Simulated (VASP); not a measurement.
A 63-atom supercell of CdTe (zinc blende) holds In on the Cd site with a neighbouring Te vacancy in charge state -1. It is relaxed twice, with the total moment held at 0 and at 2 μB. Level of theory: PBE GGA, VASP's PBE PAW potentials (set 64) (plane waves; VASP). Settings: PREC = Normal, LREAL = Auto, ISYM = 0, NELECT = 562.0, EDIFF = 1E-5, 400 eV cut-off, 1×1×1 Γ-centred mesh, Gaussian smearing of 0.050 eV, potentials Cd Te In.

The cell is charged, with a uniform compensating background. The supercell is sampled at Γ alone, which is coarse: total energies, pressure and levels can be off, energies of defects by several tenths of an eV.

Q: Which spin state lies lower, and by how much?

A: The state with 0 μB lies lower, by 0.84 eV.

The cell is a supercell with a defect, built from CdTe (zinc blende).
